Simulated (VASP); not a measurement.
# LiBeZnBTeO3 (an interface model) in VASP: notebook

The runs below take LiBeZnBTeO3 (an interface model) through single point, molecular dynamics, with PBE.

Program: VASP 6.6.1. These are calculated values, not measurements. Logs are shortened: lines on timing, memory, paths and dates and some standing lists are left out, and cuts for length are marked.

**1. The crystal as given**

The cell holds a interface, 16 atoms: a = 7.683 Å, b = 4.399 Å, c = 7.346 Å, α = 90.55°, β = 89.26°, γ = 88.87°.

The cell was built by a generator and needn't be a form met in nature.

**2. Single point, PBE**

INCAR

```
SYSTEM = LiBeZnBTeO3
PREC     = Accurate       ! precision mode
ENCUT    = 520            ! plane-wave cutoff, eV
EDIFF    = 1E-7           ! SCF threshold, eV
ISMEAR   = -1             ! smearing method
SIGMA    = 0.05           ! smearing width, eV
LREAL    = Auto         
LASPH    = .True.         ! aspherical terms in the spheres
NELM     = 100            ! most SCF steps
ALGO     = Fast           ! electronic algorithm
ISIF     = 2              ! what is computed and relaxed
LWAVE    = .False.        ! write WAVECAR
LCHARG   = .False.        ! write CHGCAR
GGA      = PE             ! functional
NBANDS   = 58             ! bands
```

KPOINTS

```
regular mesh
0
Gamma
  2 3 2
  0 0 0
```

POSCAR

```
LiBeZnBTeO3
1.0
    7.6818230000      0.1464780000      0.0484040000
    0.0029520000      4.3992970000     -0.0216830000
    0.0488430000     -0.0340460000      7.3460460000
Li Be B O Zn Te
2 2 2 6 2 2
Direct
    0.9470007281      0.1525148906      0.2788895356
    0.5376221020      0.6169463378      0.3697345738
    0.2350687684      0.0586390526      0.2494569462
    0.5669257289      1.0467833814      0.1805538559
    0.0894188075      0.6510227914      0.1999207328
    0.7182113168      0.4920636575      0.0612209773
    0.0911525313      0.9439529058      0.1829297807
    0.7265518128      0.1956148623      0.1509350068
    0.2100336751      0.4601753837      0.1112758500
    0.6025316470      0.7020896518      0.1335701503
    0.4218060079      0.1273669661      0.2902958408
    0.0351064156      0.4890626159      0.3733189329
    0.3187544825      0.1640916773      0.5421060538
    0.8362811301      0.1585008738      0.8808731150
    0.7115368708      0.1746217033      0.5712633833
    0.2244175778      0.1509293119      0.8649211960
```

Potentials or basis: VASP PAW PBE potentials, release 64 (Li_sv, Be, B, O, Zn, Te).

Command:

```bash
$ cat potpaw_PBE.64/Li_sv/POTCAR potpaw_PBE.64/Be/POTCAR potpaw_PBE.64/B/POTCAR potpaw_PBE.64/O/POTCAR potpaw_PBE.64/Zn/POTCAR potpaw_PBE.64/Te/POTCAR > POTCAR
$ mpirun -np 1 vasp_std > vasp.out
```

OUTCAR:

```text
SYSTEM = LiBeZnBTeO3
   PREC = Accurate
   ENCUT = 520
   EDIFF = 1E-7
   ISMEAR = -1
   LREAL = Auto
   LASPH = .True.
   NELM = 100
   ISIF = 2
   GGA = PE

 ion  position               nearest neighbor table
   1  0.947  0.153  0.279-   7 1.58  12 1.78   8 1.95   3 2.25  15 2.79
   2  0.538  0.617  0.370-  10 1.84   4 2.37  15 2.79
   3  0.235  0.059  0.249-   7 1.32  11 1.51   9 2.05   5 2.16   1 2.25  13 2.30  16 2.86
   4  0.567  0.047  0.181-  11 1.41   8 1.42  10 1.57   2 2.37
   5  0.089  0.651  0.200-   7 1.30   9 1.39  12 1.52   3 2.16
   6  0.718  0.492  0.061-  10 1.37   8 1.47  14 2.15
   7  0.091  0.944  0.183-   5 1.30   3 1.32   1 1.58  16 2.71
   8  0.727  0.196  0.151-   4 1.42   6 1.47   1 1.95  14 2.15
   9  0.210  0.460  0.111-   5 1.39   3 2.05  16 2.25
  10  0.603  0.702  0.134-   6 1.37   4 1.57   2 1.84
  11  0.422  0.127  0.290-   4 1.41   3 1.51  13 2.01
  12  0.035  0.489  0.373-   5 1.52   1 1.78
  13  0.319  0.164  0.542-  11 2.01   3 2.30  16 2.47  15 3.03
  14  0.836  0.159  0.881-   6 2.15   8 2.15  15 2.48  16 2.98
  15  0.712  0.175  0.571-  14 2.48   2 2.79   1 2.79  13 3.03
  16  0.224  0.151  0.865-   9 2.25  13 2.47   7 2.71   3 2.86  14 2.98

  LATTYP: Found a triclinic cell.
 ALAT       =    10.6983049387
 B/A-ratio  =     0.7181859106
 C/A-ratio  =     0.8037573299
 COS(alpha) =     0.0009046254
 COS(beta)  =     0.5906602495
 COS(gamma) =     0.7270156264

  Lattice vectors:

 A1 = (  -7.7306660000,  -0.1124320000,  -7.3944500000)
 A2 = (  -7.6818230000,  -0.1464780000,  -0.0484040000)
 A3 = (  -0.0458910000,   4.4333430000,  -7.3677290000)

Analysis of symmetry for initial positions (statically):
=====================================================================
 Subroutine PRICEL returns:
 Original cell was already a primitive cell.

 Routine SETGRP: Setting up the symmetry group for a
 triclinic supercell.

 Subroutine GETGRP returns: Found  1 space group operations
 (whereof  1 operations were pure point group operations)
 out of a pool of  2 trial point group operations.

The static configuration has the point symmetry C_1 .

Analysis of symmetry for dynamics (positions and initial velocities):
=====================================================================
 Subroutine PRICEL returns:
 Original cell was already a primitive cell.

 Routine SETGRP: Setting up the symmetry group for a
 triclinic supercell.

 Subroutine GETGRP returns: Found  1 space group operations
 (whereof  1 operations were pure point group operations)
 out of a pool of  2 trial point group operations.

The dynamic configuration has the point symmetry C_1 .

 Subroutine INISYM returns: Found  1 space group operations
 (whereof  1 operations are pure point group operations),
 and found     1 'primitive' translations

----------------------------------------------------------------------------------------

                                     Primitive cell

  volume of cell :     248.2374

  direct lattice vectors                    reciprocal lattice vectors
     7.681823000  0.146478000  0.048404000     0.130184637 -0.000091624 -0.000866007
     0.002952000  4.399297000 -0.021683000    -0.004341336  0.227317293  0.001082390
     0.048843000 -0.034046000  7.346046000    -0.000870617  0.000671566  0.136136554

  length of vectors
     7.683371874  4.399351425  7.346287267     0.130187550  0.227361321  0.136140994

  position of ions in fractional coordinates (direct lattice)
     0.947000728  0.152514891  0.278889536
     0.537622102  0.616946338  0.369734574
     0.235068768  0.058639053  0.249456946
     0.566925729  0.046783381  0.180553856
     0.089418808  0.651022791  0.199920733
     0.718211317  0.492063657  0.061220977
[... 8 lines left out ...]
     0.711536871  0.174621703  0.571263383
     0.224417578  0.150929312  0.864921196

  ion indices of the primitive-cell ions
   primitive index   ion index
                 1           1
                 2           2
                 3           3
                 4           4
                 5           5
                 6           6
[... 8 lines left out ...]
                15          15
                16          16

----------------------------------------------------------------------------------------

 KPOINTS: regular mesh

Automatic generation of k-mesh.
 Grid dimensions read from file:
 generate k-points for:    2    3    2

 Generating k-lattice:

  Cartesian coordinates                     Fractional coordinates (reciprocal lattice)
     0.065092319 -0.000045812 -0.000433004     0.500000000  0.000000000  0.000000000
    -0.001447112  0.075772431  0.000360797     0.000000000  0.333333333 -0.000000000
    -0.000435308  0.000335783  0.068068277    -0.000000000  0.000000000  0.500000000

  Length of vectors
     0.065093775  0.075787107  0.068070497

  Shift w.r.t. Gamma in fractional coordinates (k-lattice)
     0.000000000  0.000000000  0.000000000

 Subroutine IBZKPT returns following result:
 ===========================================

 Found      8 irreducible k-points:

 Following reciprocal coordinates:
            Coordinates               Weight
  0.000000  0.000000  0.000000      1.000000
  0.500000 -0.000000  0.000000      1.000000
  0.000000  0.333333  0.000000      2.000000
  0.500000  0.333333  0.000000      2.000000
 -0.000000  0.000000  0.500000      1.000000
  0.500000  0.000000  0.500000      1.000000
  0.000000  0.333333  0.500000      2.000000
  0.500000  0.333333  0.500000      2.000000
   k-points           NKPTS =      8   k-points in BZ     NKDIM =      8   number of bands    NBANDS=     58
   number of dos      NEDOS =    301   number of ions     NIONS =     16
   total plane-waves  NPLWV = 120960
   dimension x,y,z NGX =    60 NGY =   36 NGZ =   56
   dimension x,y,z NGXF=   120 NGYF=   72 NGZF=  112
   ions per type =               2   2   2   6   2   2
   NGX,Y,Z   is equivalent  to a cutoff of  12.98, 13.60, 12.67 a.u.
   NGXF,Y,Z  is equivalent  to a cutoff of  25.96, 27.21, 25.35 a.u.
 SYSTEM =  LiBeZnBTeO3
   PREC   = accura    normal or accurate (medium, high low for compatibility)
   ISTART =      0    job   : 0-new  1-cont  2-samecut
   ICHARG =      2    charge: 1-file 2-atom 10-const
   ISPIN  =      1    spin polarized calculation?
   LNONCOLLINEAR =      F non collinear calculations
   LSORBIT =      F    spin-orbit coupling
   LASPH  =      T    aspherical Exc in radial PAW
   ENCUT  =  520.0 eV  38.22 Ry    6.18 a.u.  14.29  8.18 13.66*2*pi/ulx,y,z
   NELM   =    100;   NELMIN=  2; NELMDL= -5     # of ELM steps
   EDIFF  = 0.1E-06   stopping-criterion for ELM
   LREAL  =      T    real-space projection
   EDIFFG = 0.1E-05   stopping-criterion for IOM
   NSW    =      0    number of steps for IOM
   IBRION =     -1    ionic relax: 0-MD 1-quasi-New 2-CG
   NFREE  =      0    steps in history (QN), initial steepest desc. (CG)
   ISIF   =      2    stress and relaxation
   ISYM   =      2    0-nonsym 1-usesym 2-fastsym
   POTIM  = 0.5000    time-step for ionic-motion
   TEBEG  =    0.0;   TEEND  =   0.0 temperature during run
   PSTRESS=    0.0 pullay stress
   NELECT =      88.0000    total number of electrons
   NUPDOWN=      -1.0000    fix difference up-down
   EMIN   =  10.00;   EMAX   =-10.00  energy-range for DOS
   EFERMI =   0.00;   METHOD = LEGACY
   ISMEAR =    -1;   SIGMA  =   0.05  broadening in eV -4-tet -1-fermi 0-gaus
   EFERMI_NEDOS =   21; number of points for ismear=-14 and -15
   IALGO  =     68    algorithm
   IMIX   =      4    mixing-type and parameters
     AMIX     =   0.40;   BMIX     =  1.00
     AMIX_MAG =   1.60;   BMIX_MAG =  1.00
  volume/ion in A,a.u.               =      15.51       104.70
  Fermi-wavevector in a.u.,A,eV,Ry     =   1.158635  2.189503 18.264937  1.342435
  Thomas-Fermi vector in A             =   2.295235
   LORBIT       =      0    0 simple, 1 ext, 2 COOP (PROOUT), +10 PAW based schemes
   GGA     = PE    functional components
   LHFCALC =     F    Hartree Fock is set to
   AEXX    =    0.0000 exact exchange contribution
   IVDW    =     0    specifies the selected vdW correction
   LEPSILON=     F    determine dielectric tensor
   LRPA    =     F    only Hartree local field effects (RPA)
 non-spin polarized calculation
 RMM-DIIS sequential band-by-band and
  energy-cutoff  :      520.00
  volume of cell :      248.24
 maximum number of plane-waves:      6698
 NGX is ok and might be reduce to    60
   NGX = 29   NGY = 17   NGZ = 27

 number of electron      88.0000005 magnetization

 Free energy of the ion-electron system (eV)
  ---------------------------------------------------
  ext. energy  EPLUGINS =         0.00000000
  ---------------------------------------------------
  free energy    TOTEN  =       -80.23020800 eV

  energy without entropy =      -80.18521163  energy(sigma->0) =      -80.20770982

 E-fermi :   2.3537     XC(G=0):  -8.8063

 val. band max:        2.2335995988   @ k =  -0.0000   0.0000   0.5000
 cond. band min:       2.3870499600   @ k =   0.0000   0.3333   0.0000
 fundamental gap:      0.1534503612
 Fermi energy:         2.3536973617

 k-point     1 :       0.0000    0.0000    0.0000
  band No.  band energies     occupation
      1     -43.7589      2.00000
      2     -41.8432      2.00000
      3     -19.8453      2.00000
      4     -18.7908      2.00000
      5     -17.8422      2.00000
      6     -17.2522      2.00000
[... 48 lines left out ...]
     55       8.3663      0.00000
     56       8.7279      0.00000

 k-point     2 :       0.5000   -0.0000    0.0000
  band No.  band energies     occupation
      1     -43.7589      2.00000
      2     -41.8431      2.00000
      3     -19.8451      2.00000
      4     -18.7905      2.00000
      5     -17.8437      2.00000
      6     -17.2512      2.00000
[... 48 lines left out ...]
     55       8.4653      0.00000
     56       8.5739      0.00000
[... 293 lines left out ...]
     55       8.6683      0.00000
     56       8.9004      0.00000

 k-point     8 :       0.5000    0.3333    0.5000
  band No.  band energies     occupation
      1     -43.7588      2.00000
      2     -41.8430      2.00000
      3     -19.7773      2.00000
      4     -18.5587      2.00000
      5     -17.8534      2.00000
      6     -17.5558      2.00000
[... 48 lines left out ...]
     55       8.6647      0.00000
     56       8.9358      0.00000
 [bands above 56 left out]

------------------------ aborting loop because EDIFF is reached ----------------------------------------

  FORCE on cell =-STRESS in cart. coord.  units (eV):
  Direction    XX          YY          ZZ          XY          YZ          ZX
  --------------------------------------------------------------------------------------
  -------------------------------------------------------------------------------------
  Total       15.0223864     10.4280429     14.1429361      5.8520763      3.3211398     -1.2330666
  in kB       96.9576862     67.3048132     91.2815260     37.7705484     21.4353449     -7.9584748
  external PRESSURE =      85.1813418 kB  Pullay stress =       0.0000000 kB

 VOLUME and BASIS-vectors are now :
 -----------------------------------------------------------------------------
  energy-cutoff  :      520.00
  volume of cell :      248.24
      direct lattice vectors                 reciprocal lattice vectors
     7.681823000  0.146478000  0.048404000     0.130184637 -0.000091624 -0.000866007
     0.002952000  4.399297000 -0.021683000    -0.004341336  0.227317293  0.001082390
     0.048843000 -0.034046000  7.346046000    -0.000870617  0.000671566  0.136136554

 POSITION                                       TOTAL-FORCE (eV/Angst)
 -----------------------------------------------------------------------------------
      7.28876      0.80018      2.09127        -2.898344      1.547946      1.568806
      4.14980      2.78029      2.72873         0.012211     -0.286094      0.372306
      1.81811      0.28391      1.84263         4.556568      5.029826      0.220884
      4.36398      0.28271      1.35278         0.276150     -2.866597     -1.320512
      0.69859      2.87033      1.45884         0.687026     -7.006076      3.715494
      5.52162      2.26785      0.47383        -0.973963      0.278730      1.501235
[... 8 lines left out ...]
      5.49432      0.85299      4.22718        -0.592388     -0.379904      0.488370
      1.76663      0.66741      6.36134        -0.761749      0.325050     -0.756878
 -----------------------------------------------------------------------------------
    total drift:                                0.006943      0.007153      0.005476

  FREE ENERGIE OF THE ION-ELECTRON SYSTEM (eV)
  ---------------------------------------------------
  free  energy   TOTEN  =       -80.2302080049 eV

  energy  without entropy=      -80.1852116325  energy(sigma->0) =      -80.20770982
```

It took 5.7 min on 1 thread of Intel Xeon 6975P-C (Granite Rapids), shared host; peak memory 0.42 GiB.

Results:

```yaml
Free_energy: -80.2302 eV
Largest_force: 7.960 eV/Å
Band_gap_on_the_k_mesh: none (metal or under the smearing width)
```

Forces on the atoms (eV/Å):
```
Li  -2.898  1.548  1.569
Li   0.012 -0.286  0.372
Be   4.557  5.030  0.221
Be   0.276 -2.867 -1.321
B    0.687 -7.006  3.715
B   -0.974  0.279  1.501
O   -3.515 -1.547 -2.603
O    2.663  3.356 -1.472
O   -0.239 -0.011 -0.473
O    0.852 -1.436 -0.837
O   -2.917 -0.139  1.945
O    0.895  2.100 -2.454
Zn   0.868  0.509  0.777
Zn   1.087  0.525 -0.673
Te  -0.592 -0.380  0.488
Te  -0.762  0.325 -0.757
```

Levels at points of the mesh, in eV from the Fermi level:
| k point | band 42 | band 43 | band 44 | band 45 | band 46 | band 47 |
| --- | --- | --- | --- | --- | --- | --- |
| (0.00, 0.00, 0.00) | -0.69 | -0.25 | -0.14 | 0.41 | 1.58 | 2.79 |
| (0.50, 0.00, 0.00) | -0.60 | -0.44 | 0.05 | 0.32 | 1.69 | 2.46 |
| (0.00, 0.00, 0.50) | -0.68 | -0.12 | 0.38 | 0.48 | 2.13 | 2.67 |
| (0.50, 0.00, 0.50) | -0.59 | -0.16 | 0.30 | 0.57 | 2.14 | 2.74 |

Caveat: the k mesh is coarse (spacing up to 0.48 Å⁻¹), so the values aren't converged; the cutoff is under 1.25 times the usual one of these potentials, so pressure, stress and relaxed cells hold a basis-set (Pulay) error. Spin-orbit coupling is left out, which matters for the levels of Te.

(Continued in part 2 of 2.)
